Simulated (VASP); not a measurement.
Calculation: PBE GGA with D3 dispersion (Becke-Johnson damping), VASP's PBE PAW potentials (set 64) (plane waves; VASP).

VASP input:

File KPOINTS:
```
K-points
0
G
14 14 14
0 0 0
```

POSCAR:
```
TaC
1.0
  0.0000000000   2.2458241419   2.2458241419
  2.2458241419   0.0000000000   2.2458241419
  2.2458241419   2.2458241419   0.0000000000
Ta C
1 1
direct
  0.0000000000   0.0000000000   0.0000000000
  0.5000000000   0.5000000000   0.5000000000
```

INCAR:
```
! general
SYSTEM   =  TaC
PREC     =  Accurate
ENCUT    =  520
LREAL    =  .FALSE.
LASPH    =  .TRUE.   ! aspherical one-centre terms

! electronic loop
EDIFF    =  1E-7   ! SCF stop (eV)
NELM     =  100   ! most electronic steps
ALGO     =  Normal   ! blocked Davidson
LMAXMIX  =  6   ! l cut-off of mixed one-centre charges

! smearing
ISMEAR   =  1   ! Methfessel-Paxton
SIGMA    =  0.1   ! width (eV)

! functional
GGA      =  PE
IVDW     =  12   ! D3, Becke-Johnson

! ions
ISIF     =  2

! output
LWAVE    =  .FALSE.
LCHARG   =  .FALSE.
```

POTCAR, in this order: Ta_pv C (PBE.64 set). Program: vasp_std.

The resulting files:

**OUTCAR**
```
 ion  position               nearest neighbor table
   1  0.000  0.000  0.000-   2 2.25   2 2.25   2 2.25   2 2.25   2 2.25   2 2.25
   2  0.500  0.500  0.500-   1 2.25   1 2.25   1 2.25   1 2.25   1 2.25   1 2.25
  LATTYP: Found a face centered cubic cell.
 ALAT       =     4.4916482838
 Subroutine PRICEL returns:
 Original cell was already a primitive cell.
 Subroutine GETGRP returns: Found 48 space group operations
The static configuration has the point symmetry O_h .
The dynamic configuration has the point symmetry O_h .
 Subroutine INISYM returns: Found 48 space group operations
 Subroutine IBZKPT returns following result:
 Found    104 irreducible k-points:

 Following reciprocal coordinates:
            Coordinates               Weight
  0.000000  0.000000  0.000000      1.000000
  0.071429  0.000000  0.000000      8.000000
  0.142857  0.000000  0.000000      8.000000
  0.214286  0.000000  0.000000      8.000000
  0.285714  0.000000  0.000000      8.000000
  0.357143  0.000000  0.000000      8.000000
  0.428571  0.000000  0.000000      8.000000
  0.500000  0.000000  0.000000      4.000000
  0.071429  0.071429  0.000000      6.000000
  0.142857  0.071429  0.000000     24.000000
  0.214286  0.071429  0.000000     24.000000
  0.285714  0.071429  0.000000     24.000000
  0.357143  0.071429  0.000000     24.000000
  0.428571  0.071429  0.000000     24.000000
  0.500000  0.071429  0.000000     24.000000
 -0.428571  0.071429  0.000000     24.000000
 -0.357143  0.071429  0.000000     24.000000
 -0.285714  0.071429  0.000000     24.000000
 -0.214286  0.071429  0.000000     24.000000
 -0.142857  0.071429  0.000000     24.000000
 -0.071429  0.071429  0.000000     12.000000
  0.142857  0.142857  0.000000      6.000000
  0.214286  0.142857  0.000000     24.000000
  0.285714  0.142857  0.000000     24.000000
...
```

File OSZICAR:
```
       N       E                     dE             d eps       ncg     rms          rms(c)
DAV:   1     0.774862677126E+02    0.77486E+02   -0.83486E+03  2288   0.133E+03
DAV:   2    -0.224833994450E+02   -0.99970E+02   -0.96355E+02  2612   0.316E+02
DAV:   3    -0.256441187220E+02   -0.31607E+01   -0.31204E+01  2934   0.512E+01
DAV:   4    -0.256854287247E+02   -0.41310E-01   -0.41152E-01  2702   0.558E+00
DAV:   5    -0.256860984168E+02   -0.66969E-03   -0.66950E-03  2956   0.574E-01    0.241E+01
DAV:   6    -0.222827850695E+02    0.34033E+01   -0.16688E+01  2500   0.320E+01    0.917E+00
DAV:   7    -0.222216612287E+02    0.61124E-01   -0.37103E-01  2562   0.532E+00    0.568E+00
DAV:   8    -0.221971993626E+02    0.24462E-01   -0.76967E-02  2479   0.269E+00    0.425E-01
DAV:   9    -0.221958428596E+02    0.13565E-02   -0.12514E-02  2620   0.728E-01    0.219E-01
DAV:  10    -0.221955517151E+02    0.29114E-03   -0.20884E-03  2592   0.406E-01    0.326E-02
DAV:  11    -0.221955348913E+02    0.16824E-04   -0.76217E-05  2691   0.937E-02    0.188E-02
DAV:  12    -0.221955325025E+02    0.23888E-05   -0.91936E-06  2716   0.311E-02    0.899E-03
DAV:  13    -0.221955321941E+02    0.30844E-06   -0.38806E-07  2525   0.771E-03    0.824E-04
DAV:  14    -0.221955321846E+02    0.95251E-08   -0.17953E-08  1264   0.123E-03
   1 F= -.23091975E+02 E0= -.23091783E+02  d E =-.576444E-03
```

### OUTCAR
```
------------------------ aborting loop because EDIFF is reached ----------------------------------------
 Edisp (eV)   -0.89644
  FORCE on cell =-STRESS in cart. coord.  units (eV):
  Direction    XX          YY          ZZ          XY          YZ          ZX
  --------------------------------------------------------------------------------------
  Total      -1.32653    -1.32653    -1.32653     0.00000     0.00000     0.00000
  in kB     -93.81454   -93.81454   -93.81454     0.00000     0.00000     0.00000
  external pressure =      -93.81 kB  Pullay stress =        0.00 kB
  volume of cell :       22.65
      direct lattice vectors                 reciprocal lattice vectors
     0.000000000  2.245824142  2.245824142    -0.222635420  0.222635420  0.222635420
     2.245824142  0.000000000  2.245824142     0.222635420 -0.222635420  0.222635420
     2.245824142  2.245824142  0.000000000     0.222635420  0.222635420 -0.222635420
  FREE ENERGIE OF THE ION-ELECTRON SYSTEM (eV)
  ---------------------------------------------------
  free  energy   TOTEN  =       -23.0919750261 eV

  energy  without entropy=      -23.0913985816  energy(sigma->0) =      -23.09178288
```
(Selected blocks of OUTCAR.)

The compound is TaC in the rock salt structure. This cell is one point of a volume scan, at 1.03 of the reference volume. The electron count is odd and the run is not spin-polarised, which forces a metal.
